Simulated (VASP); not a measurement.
Output of a VASP run:

**OUTCAR**
```
 ion  position               nearest neighbor table
   1  0.946  0.000  0.727-  11 2.01  12 2.05  12 2.05
   2  0.508  0.500  0.686-  11 2.07  11 2.07  14 2.09  12 2.17
   3  0.006  0.000  0.632-  14 2.08  14 2.08  13 2.09  11 2.12
   4  0.508  0.500  0.580-  13 2.09  13 2.09  16 2.09  14 2.09
   5  0.008  0.000  0.527-  16 2.09  16 2.09  13 2.09  15 2.09
   6  0.508  0.500  0.473-  15 2.09  15 2.09  18 2.09  16 2.09
   7  0.008  0.000  0.420-  18 2.09  18 2.09  15 2.09  17 2.09
   8  0.506  0.500  0.368-  17 2.08  17 2.08  18 2.09  20 2.12
   9  0.008  0.000  0.314-  20 2.07  20 2.07  17 2.09  19 2.17
  10  0.446  0.500  0.273-  20 2.01  19 2.05  19 2.05
  11  0.262  0.000  0.686-   1 2.01   2 2.07   2 2.07   3 2.12
  12  0.738  0.500  0.744-   1 2.05   1 2.05   2 2.17
  13  0.258  0.000  0.580-   4 2.09   4 2.09   3 2.09   5 2.09
  14  0.757  0.500  0.633-   3 2.08   3 2.08   2 2.09   4 2.09
  15  0.258  0.000  0.473-   6 2.09   6 2.09   7 2.09   5 2.09
  16  0.758  0.500  0.527-   5 2.09   5 2.09   4 2.09   6 2.09
  17  0.257  0.000  0.367-   8 2.08   8 2.08   9 2.09   7 2.09
  18  0.758  0.500  0.420-   7 2.09   7 2.09   8 2.09   6 2.09
  19  0.238  0.000  0.256-  10 2.05  10 2.05   9 2.17
  20  0.762  0.500  0.314-  10 2.01   9 2.07   9 2.07   8 2.12
  LATTYP: Found a simple orthorhombic cell.
 ALAT       =     3.4057172306
 B/A-ratio  =     1.4142137356
 C/A-ratio  =     9.4379098040
 Subroutine PRICEL returns:
 Original cell was already a primitive cell.
 Subroutine GETGRP returns: Found  4 space group operations
The static configuration has the point symmetry C_1h.
 The point group associated with its full space group is C_2v.
The dynamic configuration has the point symmetry C_1h.
 Subroutine INISYM returns: Found  4 space group operations
 Subroutine IBZKPT returns following result:
 Found     12 irreducible k-points:

 Following reciprocal coordinates:
            Coordinates               Weight
  0.000000  0.000000  0.000000      1.000000
  0.250000  0.000000  0.000000      2.000000
  0.500000  0.000000  0.000000      1.000000
  0.000000  0.166667  0.000000      2.000000
  0.250000  0.166667  0.000000      4.000000
  0.500000  0.166667  0.000000      2.000000
  0.000000  0.333333  0.000000      2.000000
  0.250000  0.333333  0.000000      4.000000
  0.500000  0.333333  0.000000      2.000000
  0.000000  0.500000  0.000000      1.000000
  0.250000  0.500000  0.000000      2.000000
  0.500000  0.500000  0.000000      1.000000
   k-points           NKPTS =     12   k-points in BZ     NKDIM =     12   number of bands    NBANDS=     51
   number of dos      NEDOS =    301   number of ions     NIONS =     20
   total plane-waves  NPLWV =  84672
   dimension x,y,z NGX =    28 NGY =   18 NGZ =  168
   dimension x,y,z NGXF=    56 NGYF=   36 NGZF=  336
   ions per type =              10  10
   PREC   = normal    normal or accurate (medium, high low for compatibility)
   ISTART =      1    job   : 0-new  1-cont  2-samecut
   ICHARG =      0    charge: 1-file 2-atom 10-const
   ISPIN  =      1    spin polarized calculation?
   LNONCOLLINEAR =      F non collinear calculations
   LSORBIT =      F    spin-orbit coupling
   INIWAV =      1    electr: 0-lowe 1-rand  2-diag
   ENCUT  =  450.0 eV  33.07 Ry    5.75 a.u.   8.33  5.89 55.60*2*pi/ulx,y,z
   NELM   =    100;   NELMIN=  4; NELMDL=  0     # of ELM steps
   EDIFF  = 0.1E-05   stopping-criterion for ELM
   LREAL  =      T    real-space projection
   NLSPLINE    = F    spline interpolate recip. space projectors
   LMAXMIX     =    4 max onsite mixed and CHGCAR
   VOSKOWN=      0    Vosko Wilk Nusair interpolation
   EDIFFG = 0.1E-04   stopping-criterion for IOM
   NSW    =      0    number of steps for IOM
   NBLOCK =      1;   KBLOCK =      1    inner block; outer block
   IBRION =     -1    ionic relax: 0-MD 1-quasi-New 2-CG
   NFREE  =      0    steps in history (QN), initial steepest desc. (CG)
   ISIF   =      2    stress and relaxation
   ISYM   =      2    0-nonsym 1-usesym 2-fastsym
   TEIN   =    0.0    initial temperature
   TEBEG  =    0.0;   TEEND  =   0.0 temperature during run
   SMASS  =  -3.00    Nose mass-parameter (am)
   PSTRESS=    0.0 pullay stress
...
```

OSZICAR:
```
       N       E                     dE             d eps       ncg     rms          rms(c)
DAV:   1    -0.111116116754E+03   -0.11112E+03   -0.85183E-06  1653   0.283E-02    0.319E-03
DAV:   2    -0.111116114844E+03    0.19098E-05   -0.45899E-06  1336   0.186E-02    0.109E-03
DAV:   3    -0.111116114790E+03    0.54630E-07   -0.99346E-07  1032   0.587E-03    0.109E-03
DAV:   4    -0.111116114841E+03   -0.51446E-07   -0.69722E-07   803   0.315E-03
   1 F= -.11111611E+03 E0= -.11111611E+03  d E =-.139680E-06
```

File OUTCAR:
```
------------------------ aborting loop because EDIFF is reached ----------------------------------------
  FORCE on cell =-STRESS in cart. coord.  units (eV):
  Direction    XX          YY          ZZ          XY          YZ          ZX
  --------------------------------------------------------------------------------------
  Total        0.7847010     -2.0117644     -0.6141918      0.0000000      0.0000000      0.0000000
  in kB        2.3845044     -6.1132346     -1.8663711      0.0000000      0.0000000      0.0000000
  external PRESSURE =      -1.8650337 kB  Pullay stress =       0.0000000 kB
  volume of cell :      527.25
      direct lattice vectors                 reciprocal lattice vectors
     4.816412087  0.000000000  0.000000000     0.207623430  0.000000000  0.000000000
     0.000000000  3.405717231  0.000000000     0.000000000  0.293623907  0.000000000
     0.000000000  0.000000000 32.142852040     0.000000000  0.000000000  0.031111116
 POSITION                                       TOTAL-FORCE (eV/Angst)
 -----------------------------------------------------------------------------------
      4.55719      0.00000     23.35996        -0.003794      0.000000     -0.000600
      2.44486      1.70286     22.05460        -0.007938      0.000000     -0.013680
      0.02993      0.00000     20.32424         0.008178      0.000000     -0.017703
      2.44798      1.70286     18.63154        -0.007879      0.000000      0.007209
      0.03877      0.00000     16.92398        -0.006622      0.000000     -0.015358
      2.44697      1.70286     15.21887        -0.006622      0.000000      0.015358
      0.03978      0.00000     13.51131        -0.007879      0.000000     -0.007209
      2.43814      1.70286     11.81862         0.008178      0.000000      0.017703
      0.03666      0.00000     10.08825        -0.007938      0.000000      0.013680
      2.14898      1.70286      8.78289        -0.003794      0.000000      0.000600
      1.26285      0.00000     22.04364         0.012099      0.000000     -0.015288
      3.55570      1.70286     23.91466         0.008476      0.000000     -0.001447
      1.24434      0.00000     18.62793        -0.007474      0.000000     -0.000115
      3.64530      1.70286     20.34691         0.001339      0.000000     -0.004303
      1.24284      0.00000     15.21649         0.003615      0.000000      0.020024
      3.65104      1.70286     16.92636         0.003615      0.000000     -0.020024
      1.23709      0.00000     11.79594         0.001339      0.000000      0.004303
      3.65254      1.70286     13.51492        -0.007474      0.000000      0.000115
      1.14749      0.00000      8.22819         0.008476      0.000000      0.001447
      3.67105      1.70286     10.09921         0.012099      0.000000      0.015288
 -----------------------------------------------------------------------------------
    total drift:                                0.016318     -0.000000     -0.000003
  FREE ENERGIE OF THE ION-ELECTRON SYSTEM (eV)
  ---------------------------------------------------
  free  energy   TOTEN  =      -111.1161148412 eV

  energy  without entropy=     -111.1161147015  energy(sigma->0) =     -111.11611477

 total charge

# of ion       s       p       d       tot
------------------------------------------
    1        0.715   1.014   0.000   1.730
    2        0.659   1.112   0.000   1.771
    3        0.659   1.137   0.000   1.796
    4        0.657   1.149   0.000   1.806
    5        0.656   1.150   0.000   1.806
    6        0.656   1.150   0.000   1.806
    7        0.657   1.149   0.000   1.806
    8        0.659   1.137   0.000   1.796
    9        0.659   1.112   0.000   1.771
   10        0.715   1.014   0.000   1.730
   11        1.176   1.654   0.087   2.917
   12        1.232   1.556   0.056   2.844
   13        1.174   1.640   0.084   2.898
   14        1.175   1.640   0.084   2.899
   15        1.173   1.641   0.084   2.898
   16        1.173   1.641   0.084   2.898
   17        1.175   1.640   0.084   2.899
   18        1.174   1.640   0.084   2.898
   19        1.232   1.556   0.056   2.844
   20        1.176   1.654   0.087   2.917
--------------------------------------------------
tot         18.554  27.387   0.789  46.730
```
(Selected blocks of OUTCAR.)

### POSCAR
```
BAs(110) slab
1
    4.8164120872     0.0000000000     0.0000000000
    0.0000000000     3.4057172306     0.0000000000
    0.0000000000     0.0000000000    32.1428520403
B As
10 10
Direct
  0.9461795866   0.0000000000   0.7267545719
  0.5076109102   0.5000000000   0.6861431713
  0.0062141924   0.0000000000   0.6323096716
  0.5082586421   0.5000000000   0.5796479305
  0.0080487667   0.0000000000   0.5265239300
  0.5080487667   0.5000000000   0.4734760700
  0.0082586421   0.0000000000   0.4203520695
  0.5062141924   0.5000000000   0.3676903284
  0.0076109102   0.0000000000   0.3138568287
  0.4461795866   0.5000000000   0.2732454281
  0.2621967687   0.0000000000   0.6858023742
  0.7382457928   0.5000000000   0.7440117679
  0.2583538289   0.0000000000   0.5795357187
  0.7568494398   0.5000000000   0.6330150994
  0.2580420719   0.0000000000   0.4734019824
  0.7580420719   0.5000000000   0.5265980176
  0.2568494398   0.0000000000   0.3669849006
  0.7583538289   0.5000000000   0.4204642813
  0.2382457928   0.0000000000   0.2559882321
  0.7621967687   0.5000000000   0.3141976258
```

Write an INCAR and KPOINTS that could have produced this output.

One answer among several that fit: the input of the run itself, PBE GGA, plane waves, VASP's PBE PAW potentials (set 64).

**INCAR**
```
! general
SYSTEM  = BAs(110) slab
PREC    = Normal
ENCUT   = 450
LREAL   = Auto
LASPH   = .TRUE.

! electronic loop
EDIFF   = 1E-6
NELM    = 100
NELMIN  = 4
ALGO    = Normal
LMAXMIX = 4

! smearing
ISMEAR  = 0
SIGMA   = 0.05

! functional
GGA     = PE

! output
LWAVE   = .FALSE.
LCHARG  = .FALSE.
LORBIT  = 11
LVHAR   = .TRUE.

! other
LDIPOL  = .TRUE.
IDIPOL  = 3
DIPOL   = 0.5 0.5 0.5
```

### KPOINTS
```
Automatic mesh
0
G
 4 6 1
0 0 0
```

POTCAR, in this order: B As (PBE.64 set). Program: vasp_std. Read from the step before: WAVECAR.

At this cut-off the stress carries a Pulay error, which pulls relaxed volumes low.

The cell is a thin slab with vacuum, built from BAs (zinc blende): (110) face.
